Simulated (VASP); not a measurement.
Level of theory: PBE GGA, VASP's PBE PAW potentials (set 64) (plane waves; VASP 6.6.1).

VASP ran on this input.

### KPOINTS
```
Automatic mesh
0
Gamma
13 13 13
0 0 0
```

POSCAR:
```
Li
3.0376830
 -0.5806290518   0.5830805914   0.5682314448
  0.5806290518  -0.5830805914   0.5682314448
  0.5806290518   0.5830805914  -0.5682314448
Li
1
direct
  0.0000000000   0.0000000000   0.0000000000
```

**INCAR**
```
ALGO = Normal
EDIFF = 1E-6
ENCUT = 520
GGA = PE
ISIF = 2
ISMEAR = 1
LASPH = T
LCHARG = F
LREAL = F
LWAVE = F
NELM = 100
PREC = Accurate
SIGMA = 0.1
SYSTEM = Li
```

POTCAR, in this order: Li_sv (PBE.64 set). Program: vasp_std.

The resulting files:

OSZICAR:
```
       N       E                     dE             d eps       ncg     rms          rms(c)
DAV:   1     0.625625114973E+00    0.62563E+00   -0.69781E+02  3455   0.408E+02
DAV:   2    -0.175461467708E+01   -0.23802E+01   -0.22726E+01  4840   0.599E+01
DAV:   3    -0.190114759354E+01   -0.14653E+00   -0.14439E+00  4445   0.964E+00
DAV:   4    -0.190395328811E+01   -0.28057E-02   -0.28055E-02  4470   0.139E+00
DAV:   5    -0.190398048425E+01   -0.27196E-04   -0.27196E-04  4395   0.123E-01    0.251E-01
DAV:   6    -0.190281603738E+01    0.11644E-02   -0.27719E-04  5705   0.113E-01    0.143E-01
DAV:   7    -0.190223436527E+01    0.58167E-03   -0.68377E-04  6490   0.168E-01    0.275E-02
DAV:   8    -0.190223452462E+01   -0.15935E-06   -0.14423E-05  3505   0.370E-02    0.269E-03
DAV:   9    -0.190223285683E+01    0.16678E-05   -0.73290E-07  2930   0.127E-02    0.463E-04
DAV:  10    -0.190223221645E+01    0.64038E-06   -0.80756E-08  1840   0.440E-03
   1 F= -.19022322E+01 E0= -.19022655E+01  d E =0.997188E-04
```

**OUTCAR**
```
------------------------ aborting loop because EDIFF is reached ----------------------------------------
  FORCE on cell =-STRESS in cart. coord.  units (eV):
  Direction    XX          YY          ZZ          XY          YZ          ZX
  --------------------------------------------------------------------------------------
  Total       -0.1228999     -0.1226746     -0.1042590      0.0000000      0.0000000      0.0000000
  in kB       -9.1289777     -9.1122443     -7.7443376      0.0000000      0.0000000      0.0000000
  external PRESSURE =      -8.6618532 kB  Pullay stress =       0.0000000 kB
  volume of cell :       21.57
      direct lattice vectors                 reciprocal lattice vectors
    -1.763767000  1.771214000  1.726107000     0.000000000  0.282292258  0.289669180
     1.763767000 -1.771214000  1.726107000     0.283484156  0.000000000  0.289669180
     1.763767000  1.771214000 -1.726107000     0.283484156  0.282292258  0.000000000
 POSITION                                       TOTAL-FORCE (eV/Angst)
 -----------------------------------------------------------------------------------
      0.00000      0.00000      0.00000        -0.000000      0.000000      0.000000
 -----------------------------------------------------------------------------------
    total drift:                               -0.000000     -0.000000      0.000000
  FREE ENERGIE OF THE ION-ELECTRON SYSTEM (eV)
  ---------------------------------------------------
  free  energy   TOTEN  =        -1.9022322164 eV

  energy  without entropy=       -1.9023319352  energy(sigma->0) =       -1.90226546
```
(Selected blocks of OUTCAR.)

The compound is Li in the bcc structure. The cell was not relaxed at this level, and the lattice is strained from cubic to body-centred orthorhombic (Immm).
